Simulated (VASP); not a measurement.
Calculation: optB86b-vdW, VASP's PBE PAW potentials (set 64) (plane waves; VASP).

Input for VASP

**KPOINTS**
```
k-points along high-symmetry lines
15
Line-mode
Reciprocal
  0.000000   0.000000   0.000000 ! GAMMA
  0.500000  -0.500000   0.500000 ! H

  0.500000  -0.500000   0.500000 ! H
  0.000000  -0.000000   0.500000 ! N

  0.000000  -0.000000   0.500000 ! N
  0.000000   0.000000   0.000000 ! GAMMA

  0.000000   0.000000   0.000000 ! GAMMA
  0.250000   0.250000   0.250000 ! P

  0.250000   0.250000   0.250000 ! P
  0.500000  -0.500000   0.500000 ! H

  0.250000   0.250000   0.250000 ! P
  0.000000  -0.000000   0.500000 ! N
```

**POSCAR**
```
Eu
1
   -2.1579022738     2.1579022738     2.1579022738
    2.1579022738    -2.1579022738     2.1579022738
    2.1579022738     2.1579022738    -2.1579022738
Eu
1
Direct
  0.0000000000   0.0000000000   0.0000000000
```

**INCAR**
```
LMAXMIX=6
ICHARG=11   ! fixed density
PREC=Accurate
ENCUT=520
GGA=MK
LCHARG=.FALSE.
LUSE_VDW=.TRUE.
SIGMA=0.05
PARAM1=0.1234
NELM=100   ! most electronic steps
PARAM2=1.0
LREAL=.FALSE.
ALGO=Normal   ! blocked Davidson
AGGAC=0.0
LWAVE=.FALSE.
SYSTEM=Eu
EDIFF=1E-7
LASPH=.TRUE.   ! aspherical one-centre terms
LORBIT=11   ! lm-projected
ISMEAR=0   ! Gaussian
```

POTCAR, in this order: Eu_2 (PBE.64 set). Program: vasp_std. Read from the step before: CHGCAR.

Output of the run:

### OSZICAR
```
       N       E                     dE             d eps       ncg     rms          rms(c)
DAV:   1     0.124185658438E+02    0.12419E+02   -0.39352E+03  1528   0.837E+02
DAV:   2     0.272116289152E+00   -0.12146E+02   -0.11596E+02  2008   0.103E+02
DAV:   3     0.873544184074E-01   -0.18476E+00   -0.17361E+00  2032   0.973E+00
DAV:   4     0.853030804828E-01   -0.20513E-02   -0.20510E-02  2232   0.114E+00
DAV:   5     0.852974064705E-01   -0.56740E-05   -0.56741E-05  2064   0.584E-02
DAV:   6     0.852974008749E-01   -0.55956E-08   -0.53391E-08  2184   0.253E-03
   1 F= 0.85297401E-01 E0= 0.85639947E-01  d E =-.685092E-03
```

File OUTCAR:
```
 val. band max:        2.0101452839   @ k =   0.2857  -0.2857   0.5000

 cond. band min:       2.0562552804   @ k =   0.1964   0.1964   0.1964



 k-point     1 :       0.0000    0.0000    0.0000
  band No.  band energies     occupation
      1     -16.4014      2.00000
      2     -16.4014      2.00000
      3     -16.4014      2.00000
      4      -1.9325      2.00000
      5       4.6355      0.00000
      6       4.6355      0.00000
      7       4.6355      0.00000
      8       6.4639      0.00000

 k-point     2 :       0.0357   -0.0357    0.0357
  band No.  band energies     occupation
      1     -16.4129      2.00000
      2     -16.4064      2.00000
      3     -16.4064      2.00000
      4      -1.8671      2.00000
      5       4.6117      0.00000
      6       4.6117      0.00000
      7       4.6680      0.00000
      8       6.3070      0.00000

 k-point     3 :       0.0714   -0.0714    0.0714
  band No.  band energies     occupation
      1     -16.4457      2.00000
      2     -16.4210      2.00000
      3     -16.4210      2.00000
      4      -1.6746      2.00000
      5       4.5512      0.00000
      6       4.5512      0.00000
      7       4.7652      0.00000
      8       5.8982      0.00000

 k-point     4 :       0.1071   -0.1071    0.1071
  band No.  band energies     occupation
      1     -16.4952      2.00000
      2     -16.4447      2.00000
      3     -16.4447      2.00000
      4      -1.3651      2.00000
      5       4.4807      0.00000
      6       4.4807      0.00000
      7       4.9257      0.00000
      8       5.3532      0.00000

 k-point     5 :       0.1429   -0.1429    0.1429
  band No.  band energies     occupation
      1     -16.5549      2.00000
      2     -16.4765      2.00000
      3     -16.4765      2.00000
      4      -0.9552      2.00000
      5       4.4308      0.00000
      6       4.4308      0.00000
      7       4.7596      0.00000
      8       5.1476      0.00000
...
```

The 4f electrons are frozen in the core of the lanthanide potential, so 4f levels and their magnetism are missing. Eu is a metal here: band 5 is filled at some k-points and empty at others, so the printed band edges only bracket the Fermi level on this path and don't mark a gap. The density is held fixed in this step, so its total energy and stress have no physical meaning.

The compound is Eu in the bcc structure. It was relaxed first, which changed the volume by -16 %.
